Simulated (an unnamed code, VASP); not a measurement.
TaTeSe in VASP and in the unnamed code

```xyz
3
Lattice="4.0520 0.0000 0.0000 -2.0260 3.5091 0.0000 0.0000 0.0000 32.0000" Properties=species:S:1:pos:R:3 pbc="T T T"
Ta    0.0000    0.0000   16.0000
Se    0.0000    2.3394   17.7184
Te    2.0260    1.1697   14.2816
```

The cell was built by a generator and needn't be a form met in nature.

Alike in both runs: task single point; functional PBE; dispersion D3(BJ); k mesh 6 × 6 × 1; occupations gaussian, width 0.1 eV; no spin polarisation.

|  | VASP | unnamed code |
| --- | --- | --- |
| version | VASP 6.6.1 | unnamed code |
| potentials or method | VASP PAW PBE potentials, release 64 (Ta_pv, Se, Te) | scalar-relativistic, plane waves, PAW |
| plane-wave cutoff (eV) | 520 | 420 |
| valence electrons in the cell | 23 | 45 |

```csv
,VASP,unnamed code,unnamed code less VASP
gap on the k mesh at the Fermi level (eV),none,none,-
rms of the force components (eV/Å),0.973,0.975,+0.0021
"work function, face that differs most (eV)",4.41,4.41,-0.002
```

Atom by atom the forces differ by 0.003 eV/Å (rms over components). A gap of «none» marks a metal or a gap that the smearing closes. The two sets of potentials don't hold the same shells in valence.

The runs have no spin-orbit coupling, so splittings on Ta, Te are missing.

Run times:

|  | VASP | unnamed code |
| --- | --- | --- |
| wall time | not given | 11 s |
| run on | 1 core | 1 thread |
| processor | Intel Xeon Platinum 8488C (Sapphire Rapids) | Arm Neoverse V1 |
| launch command | `mpirun -np 1 vasp_std > vasp.out` | `dft run input.yaml --threads 1 --pin off --max-ram 3072MiB --backend cpu --events-out ev --progress --plain --runs-dir out` |

Each time is that of a single run on a host shared with other jobs, which can slow it. A run may also have computed things that aren't shown. The unnamed code was a development build. These times show the scale of the cost.
